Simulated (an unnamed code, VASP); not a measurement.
# Cross-check of TeWS between VASP and the unnamed code

One calculation is typed for both programs; each brings its own data sets. How far apart do they land? Of the first pair: The structure shown is the start of the unnamed-code relaxation below; VASP solves that cell, so the two are compared at the walk's first step.

Main program and level: unnamed-code development build; plane waves, with VASP 6.6.1 beside it; PBE with D3(BJ).

## Step 1: Set-up

The cell holds 6 atoms: 2 W, 2 S and 2 Te. Its edges and angles: a = 3.368 Å, b = 3.368 Å, c = 47.000 Å, α = 90.0°, β = 90.0°, γ = 120.0°. Vacuum lies along c.

## Step 2: unnamed code: relaxation, PBE with D3(BJ)

The unnamed code runs on its PAW soft_1 files.

The two programs are compared at the cell with which this relaxation starts, whose forces are those of its first step.

File input.yaml:

```yaml
crystal:
  lattice:
    - [3.3675, 0.0, 0.0]
    - [-1.68375, 2.9163405472, 0.0]
    - [0.0, 0.0, 47.0]
  atoms:
    - { symbol: W, position: [0.3333333333, 0.6666666667, 0.4305319149] }
    - { symbol: S, position: [0.6666666667, 0.3333333333, 0.4664893617] }
    - { symbol: Te, position: [0.6666666667, 0.3333333333, 0.3945744681] }
    - { symbol: W, position: [0.6666666667, 0.3333333333, 0.5694680851] }
    - { symbol: S, position: [0.3333333333, 0.6666666667, 0.6054255319] }
    - { symbol: Te, position: [0.3333333333, 0.6666666667, 0.5335106383] }
  periodic: [true, true, false]
kpoints:
  mp_grid: { grid: [9, 9, 1] }
hamiltonian:
  xc: pbe
  dispersion: d3bj
  pseudopotentials: { kind: paw, paw: { folder: soft_1 } }
scf:
  occupations: { method: fermi_dirac, width: 0.02 }
relax:
  f_tol: 0.01
  max_steps: 100
  cell: {}
```

Run with:

```sh
> dft run input.yaml --threads 4 --pin off --max-ram 17510MiB --backend cpu --events-out ev --progress --plain --runs-dir out
```

Numbers of over 12 decimals in the logs are rounded to 6 here.

The program printed:

```text
Engine: dft (development build), aarch64-unknown-linux-gnu
Pseudopotentials: kind: paw
Pseudopotential: W, paw, valence charge 14, recommended cutoff 420 eV (normal), soft_1/W.paw
Pseudopotential: S, paw, valence charge 6, recommended cutoff 420 eV (normal), soft_1/S.paw
Pseudopotential: Te, paw, valence charge 16, recommended cutoff 420 eV (normal), soft_1/Te.paw
Functional definition: PBE
  parameter kappa = 0.804
  parameter beta = 0.066725
  exchange = pbe_x(kappa = kappa, mu = beta*pi^2/3)
  correlation = pbe_c(beta = beta)
Crystal: 6 atoms, lattice volume = 461.577 Å³
Basis set: ecut = 420 eV, 9073 PW (Γ), exchange–correlation on 48×48×640 points (8 copies of the dense FFT grid, shifted against one another)
Bands: 44, of which v1, the nominal top of the filled ones, is band 36 counted from 1 (35 counted from 0)
Symmetry: 6 space group operations
Space group: P3m1 (ITA 156), of the structure as read, at distance tolerance 7.7e-5 Å
k-points: 12 of 81 (time reversal used)
Non-local potential: W, projectors of the file, l = 0: 3, l = 1: 2, l = 2: 2, l = 3: 1
Non-local potential: S, projectors of the file, l = 0: 2, l = 1: 2, l = 2: 1
Non-local potential: Te, projectors of the file, l = 0: 2, l = 1: 2, l = 2: 2, l = 3: 1
PAW form: soft (Blöchl's): semilocal exchange-correlation on the pseudo side does not see the compensation charge
PAW one-centre angular grid: W, 590 points (default); XC on 64 Gauss nodes
PAW one-centre angular grid: S, 110 points (default); XC on 64 Gauss nodes
PAW one-centre angular grid: Te, 590 points (default); XC on 64 Gauss nodes
Initial density: superposition of atomic densities (neutral atoms: chi_scale 0, normalization atom)
Initial wavefunctions: pseudopotential atomic-orbital guess
Functional: x = pbe(κ = 0.804, μ = 0.219515), c = pbe(β = 0.066725)
iter 1 solved again at ethr=5.54e-3 eV; its pass at ethr=1.00e-1 eV (dr2=3.99e0 eV) is discarded
SCF iter   1: F=—  HF=-36540.188837 eV  |F-HF|=—  |Δ(HF+E_count)|=         —  Δρ=1.89e-2  dr2=3.99e0  ethr=7.44e-5 (applied; sched 5.54e-3)  ⟨swp⟩=2.5  Hψ=5188  notcnv=0
PPCG with updated residuals, in single precision, makes this SCF's iterations, and the Davidson solver those that may end it; pin scf.eigensolver.kind: davidson to have it make every one
preconditioner: auto → Resta (q_TF=auto, 2.002 Å⁻¹)  ε∞=2.7  [insulator: Δε(μ)=1.048 eV  Ē_g=7.993 eV  σ=0.020 eV  W_gap=1.00  n_scr=28 (ndim 8)  ℏωp=10.4 eV  f_vac=0.705  D(μ)=0.00/eV (n_scr^D=0)  ε∞_Penn≈2.7  vacuum switching on, ρ_ref=4.6e-3 e/Å³]
SCF iter   2: F=—  HF=-36540.117950 eV  |F-HF|=—  |Δ(HF+E_count)|=   7.09e-2  Δρ=1.59e-2  dr2=5.32e1  ethr=5.54e-3  ⟨swp⟩=3.3  Hψ=1692  notcnv=0  retreat(t=0.16)
preconditioner: auto → LDOS  [insulator: Δε(μ)=0.054 eV  Ē_g=7.674 eV  σ=0.020 eV  W_gap=0.53  n_scr=28 (ndim 8)  ℏωp=10.4 eV  f_vac=0.705  D(μ)=4.35/eV (n_scr^D=18)  ε∞_Penn≈2.8  β→1.0]
SCF iter   3: F=—  HF=-36539.975330 eV  |F-HF|=—  |Δ(HF+E_count)|=   1.43e-1  Δρ=1.69e-2  dr2=2.36e0  ethr=5.54e-3  ⟨swp⟩=3.0  Hψ=1702  notcnv=0
SCF iter   4: F=—  HF=-36540.020187 eV  |F-HF|=—  |Δ(HF+E_count)|=   4.49e-2  Δρ=1.25e-2  dr2=5.79e0  ethr=3.28e-3  ⟨swp⟩=3.2  Hψ=1790  notcnv=0  recentre
SCF iter   5: F=—  HF=-36539.664688 eV  |F-HF|=—  |Δ(HF+E_count)|=   3.55e-1  Δρ=1.01e-2  dr2=7.68e-1  ethr=3.28e-3  ⟨swp⟩=3.1  Hψ=1668  notcnv=0
SCF iter   6: F=—  HF=-36539.499865 eV  |F-HF|=—  |Δ(HF+E_count)|=   1.65e-1  Δρ=1.73e-3  dr2=1.86e-2  ethr=1.07e-3  ⟨swp⟩=3.2  Hψ=1849  notcnv=0
SCF iter   7: F=—  HF=-36539.499351 eV  |F-HF|=—  |Δ(HF+E_count)|=   5.15e-4  Δρ=7.98e-4  dr2=5.19e-3  ethr=2.59e-5  ⟨swp⟩=4.0  Hψ=1980  notcnv=0
SCF iter   8: F=—  HF=-36539.499341 eV  |F-HF|=—  |Δ(HF+E_count)|=   9.24e-6  Δρ=4.51e-4  dr2=1.93e-3  ethr=7.20e-6  ⟨swp⟩=3.0  Hψ=1661  notcnv=0
SCF iter   9: F=—  HF=-36539.499235 eV  |F-HF|=—  |Δ(HF+E_count)|=   1.06e-4  Δρ=2.65e-4  dr2=1.90e-4  ethr=2.67e-6  ⟨swp⟩=3.0  Hψ=1575  notcnv=0
SCF iter  10: F=—  HF=-36539.499219 eV  |F-HF|=—  |Δ(HF+E_count)|=   1.64e-5  Δρ=1.28e-4  dr2=1.77e-4  ethr=2.64e-7  ⟨swp⟩=3.8  Hψ=1793  notcnv=0
SCF iter  11: F=—  HF=-36539.499214 eV  |F-HF|=—  |Δ(HF+E_count)|=   5.19e-6  Δρ=4.34e-5  dr2=6.88e-6  ethr=2.45e-7  ⟨swp⟩=3.0  Hψ=1528  notcnv=0
SCF iter  12: F=—  HF=-36539.499198 eV  |F-HF|=—  |Δ(HF+E_count)|=   1.53e-5  Δρ=1.44e-5  dr2=8.84e-7  ethr=9.55e-9  ⟨swp⟩=4.0  Hψ=1940  notcnv=0
SCF iter  13: F=—  HF=-36539.499199 eV  |F-HF|=—  |Δ(HF+E_count)|=   5.83e-7  Δρ=5.77e-6  dr2=1.35e-7  ethr=1.23e-9  ⟨swp⟩=3.1  Hψ=1759  notcnv=0
iter 14 solved again at ethr=9.94e-11 eV; its pass at ethr=1.88e-10 eV (dr2=7.16e-8 eV) is discarded
SCF iter  14: F=-36539.499199 eV  HF=-36539.499199 eV  |F-HF|=5.43e-8  |Δ(HF+E_count)|=   1.18e-7  Δρ=1.83e-6  dr2=7.19e-8  ethr=9.94e-11  ⟨swp⟩=2.0  Hψ=2757  notcnv=0
SCF 1 converged in 14 iterations: F = -36539.499199 eV  dr2 = 7.19e-8
[...]
SCF iter  10: F=-36540.739758 eV  HF=-36540.739758 eV  |F-HF|=9.06e-9  |Δ(HF+E_count)|=   4.69e-9  Δρ=1.42e-6  dr2=1.07e-8  ethr=1.47e-11  ⟨swp⟩=2.5  Hψ=2650  notcnv=0
SCF 6 converged in 10 iterations: F = -36540.739758 eV  dr2 = 1.07e-8
  Residual-converged pass: ⟨swp⟩=3.0  Hψ=1046  notcnv=0  reapply=1  max |occ|·‖R‖ = 6.6e-6 eV (tolerance 6.7e-6 eV)  dr2=1.08e-8  dr2_onsite=4.44e-11  max |Δocc| = 4.3e-13
relax step   6: F+E_penalty+E_count = -36540.73975777 eV  Δ(F+E_penalty+E_count) = +5.716e-4 eV  max|allowed force component| = 1.094e-1 eV/Å  Δτ_max = 0.0669 Å  P = -0.357 N/m  Ω = 450.772 Å³  energy of the carried Pulay correction = +8.174e-4 eV  fix = [c, alpha, beta]  (10 SCF iters, dr2 threshold 1.00e-7 eV, rejected (line search))
[...]
relax step   7: F+E_penalty+E_count = -36540.74373204 eV  Δ(F+E_penalty+E_count) = -3.403e-3 eV  max|allowed force component| = 2.704e-3 eV/Å  Δτ_max = 0.0161 Å  P = +0.035 N/m  Ω = 449.931 Å³  energy of the carried Pulay correction = +8.819e-4 eV  fix = [c, alpha, beta]  reactions: c +0.000 N/m  (13 SCF iters, accepted)
[...]
relax step   8: F+E_penalty+E_count = -36540.74284832 eV  Δ(F+E_penalty+E_count) = +8.837e-4 eV  max|allowed force component| = 2.887e-3 eV/Å  Δτ_max = 0.0000 Å  P = +0.033 N/m  Ω = 449.931 Å³  fix = [c, alpha, beta]  reactions: c +0.000 N/m  stress off target by 3.34e-2 N/m on what of the cell is left free  SCF on the basis re-selected at this cell (its energy is not comparable with the rows above)  (8 SCF iters)
basis re-selected at this cell: Δ(F+E_penalty+E_count) = +8.837e-4 eV, ΔP = -0.002 N/m vs the last step (what re-selecting the basis moved, of the pressure what is left beyond the Pulay correction that the steps carried, after the strain that the cell walked since its last selection, with what the two solves' SCF thresholds leave and, on support functions, any second-order correction that the steps lacked; it is no m [...]
SCF converged after 8 iterations
Free energy (F): -36540.742848 eV
Harris-Foulkes:  -36540.742848 eV  (|F-HF|=1.75e-10)
Internal energy: -36540.742663 eV  (E = F + TS)
E sigma→0 (E₀):  -36540.742756 eV
Entropy (-TS):   -0.000185 eV (-0.031 meV/atom)
Fermi energy:    -4.337050 eV
--- Per-component energies (eV) ---
  E_band       = -2038.116097
  E_kinetic    = 1403.225930
  E_local      = -382767.905113  (includes V_loc(G=0)·N_el)
  E_nonlocal   = 152.177282
  E_hartree    = 190573.015966
  E_xc         = -958.822499
  E_vxc        = -833.209663  (∫ρ·V_xc dr)
  E_paw        = -27716.801921  (= ΣΔE_a)
  E_vpaw       = -1138.436661  (= ΣTr[D̂ρ^β])
  E_aug_tail   = 0.000470  (compensation charges beyond the density's cutoff)
  E_ewald      = 182776.893355
  E_disp       = -2.526133  (pairwise vdW)
  E_smearing   = -0.000185  (= −TS)
  E_closure    = 0.000000  (closes the sum)
  Σ components = -36540.742848   (vs F -36540.742848, Δ=0.00e0)
--- Forces (eV/Å), atoms counted from 1 ---
  atom   1  W      0.00000000     0.00000000     0.00063816
  atom   2  S      0.00000000     0.00000000     0.00288701
  atom   3  Te     0.00000000     0.00000000    -0.00283333
  atom   4  W      0.00000000     0.00000000     0.00039102
  atom   5  S      0.00000000     0.00000000     0.00005203
  atom   6  Te    -0.00000000     0.00000000    -0.00113528
  max |Σ_I F_I| component (acoustic sum rule): 3.91e-7 eV/Å
--- 2D stress c σ (N/m, compression-positive) ---
        0.033441       0.000000      -0.000000
        0.000000       0.033441      -0.000000
       -0.000000      -0.000000       0.000000
  P = ½ c Tr σ = 0.0334 N/m
fft plans: ranked — 0 lengths (probe disabled); 5 noted on the structural route
--- Relaxed structure (7 steps of the walk, 5 accepted, 1 SCFs on fresh bases) ---
  F+E_penalty+E_count = -36540.74284832 eV   max|allowed force component| = 2.887e-3 eV/Å   (the final SCF, on the basis selected at the relaxed cell)
  cell:  # Å, volume = 449.9306 Å³
    - [3.324746, 3.164414608650841e-18, 0]
    - [-1.662373, 2.879315, 0]
    - [0, 0, 47.0]
  atoms:
    - { symbol: W, position: [0.333333, 0.666667, 0.434153] }
    - { symbol: S, position: [0.666667, 0.333333, 0.465825] }
    - { symbol: Te, position: [0.666667, 0.333333, 0.393329] }
    - { symbol: W, position: [0.666667, 0.333333, 0.571963] }
    - { symbol: S, position: [0.333333, 0.666667, 0.603642] }
    - { symbol: Te, position: [0.333333, 0.666667, 0.531088] }
```

The job ended after 87 s (4 threads of Arm Neoverse V1, shared host; peak memory 1.1 GiB).

## Step 3: VASP: single point, PBE with D3(BJ), start cell, pair 1

The same cell, functional, mesh and smearing now go to VASP, with its own data sets.

Lines of VASP's logs that name or quote its potential files are left out.

File INCAR:

```
SYSTEM = TeWS
PREC = Accurate
ENCUT = 520
EDIFF = 1E-06
NELM = 120
ISMEAR = -1
SIGMA = 0.02
LREAL = .FALSE.
ALGO = Normal
GGA = PE
IVDW = 12
NBANDS = 24
LASPH = .TRUE.
LORBIT = 11
LWAVE = .FALSE.
LCHARG = .FALSE.
ISIF = 2
LDIPOL = .TRUE.
IDIPOL = 3
DIPOL = 0.5 0.5 0.5
LVHAR = .TRUE.
GGA_COMPAT = .FALSE.
NELMDL = -8
KPAR = 2
```

File POSCAR:

```
TeWS
1.0
    3.3675000000      0.0000000000      0.0000000000
   -1.6837500000      2.9163410000      0.0000000000
    0.0000000000      0.0000000000     47.0000000000
W S Te
2 2 2
Direct
    0.3333332762      0.6666665524      0.4305319149
    0.6666667238      0.3333334476      0.5694680851
    0.6666667238      0.3333334476      0.4664893617
    0.3333332762      0.6666665524      0.6054255319
    0.6666667238      0.3333334476      0.3945744681
    0.3333332762      0.6666665524      0.5335106383
```

File KPOINTS:

```
Automatic mesh
0
Gamma
9 9 1
0 0 0
```

Potentials, in the order of the species: W, S and Te (PBE family, release 64).

Run with:

```sh
> mpirun -np 2 vasp_std
```

The program printed:

```text
[banner, memory and clock lines left out]
running    2 mpi-ranks, on    1 nodes
 distrk:  each k-point on    1 cores,    2 groups
 distr:  one band on    1 cores,    1 groups

 POSCAR found type information on POSCAR W S Te
 POSCAR found :  3 types and       6 ions
 LDA part: xc-table for (Slater+PW92), standard interpolation
 POSCAR, INCAR and KPOINTS ok, starting setup
 FFT: planning ... GRIDC
 FFT: planning ... GRID_SOFT
 FFT: planning ... GRID
 WAVECAR not read
 entering main loop
       N       E                     dE             d eps       ncg     rms          rms(c)
DAV:   1     0.274927157455E+03    0.27493E+03   -0.11522E+04   576   0.108E+03
DAV:   2    -0.421149297964E+01   -0.27914E+03   -0.27014E+03   920   0.197E+02
DAV:   3    -0.423360333579E+02   -0.38125E+02   -0.37877E+02   736   0.853E+01
DAV:   4    -0.436536842491E+02   -0.13177E+01   -0.13104E+01   872   0.191E+01
DAV:   5    -0.436913508600E+02   -0.37667E-01   -0.37645E-01   808   0.309E+00
DAV:   6    -0.436918941449E+02   -0.54328E-03   -0.54314E-03   872   0.352E-01
DAV:   7    -0.436919082494E+02   -0.14104E-04   -0.14104E-04   824   0.569E-02
DAV:   8    -0.436919085252E+02   -0.27579E-06   -0.27552E-06   760   0.709E-03    0.315E+01
DAV:   9    -0.419584051904E+02    0.17335E+01   -0.78448E+00   896   0.180E+01    0.153E+01
DAV:  10    -0.418740454678E+02    0.84360E-01   -0.55440E+00   768   0.153E+01    0.725E+00
DAV:  11    -0.414933917742E+02    0.38065E+00   -0.11146E+00   800   0.907E+00    0.143E+00
DAV:  12    -0.415079926571E+02   -0.14601E-01   -0.32320E-01   720   0.293E+00    0.110E+00
DAV:  13    -0.415066589972E+02    0.13337E-02   -0.12435E-02   784   0.674E-01    0.753E-01
DAV:  14    -0.415049820771E+02    0.16769E-02   -0.10075E-02   792   0.562E-01    0.526E-01
[...]
DAV:  24    -0.415045424506E+02   -0.13385E-04   -0.31246E-07   504   0.232E-03    0.415E-03
DAV:  25    -0.415045616414E+02   -0.19191E-04   -0.68890E-07   512   0.286E-03    0.226E-03
DAV:  26    -0.415045651061E+02   -0.34647E-05   -0.84021E-08   456   0.146E-03    0.119E-03
DAV:  27    -0.415045706218E+02   -0.55157E-05   -0.56877E-08   464   0.918E-04    0.935E-04
DAV:  28    -0.415045796905E+02   -0.90687E-05   -0.21701E-07   480   0.117E-03    0.919E-04
DAV:  29    -0.415045809398E+02   -0.12494E-05   -0.26235E-08   416   0.523E-04    0.858E-04
DAV:  30    -0.415045821361E+02   -0.11963E-05   -0.18046E-08   432   0.422E-04    0.443E-04
DAV:  31    -0.415045829225E+02   -0.78640E-06   -0.89402E-09   400   0.292E-04
   1 F= -.43954930E+02 E0= -.43954930E+02  d E =-.260727E-09
```

(Continued in part 2 of 2.)

[Lines on the potential files, build, host, timing and source positions are cut from VASP's logs without a mark.]

[Logs are printed without paths, hosts, clocks, repeated set-up lines and the standing remarks that a program may print on its own settings, such as how far it seeks lower states.]

[Hosts, paths, dates, database ids (printed as entryN), source tags and the programs' standing remarks are cut or masked in the printed files.]

[VASP runs that did not converge can be left out without a line of their own.]
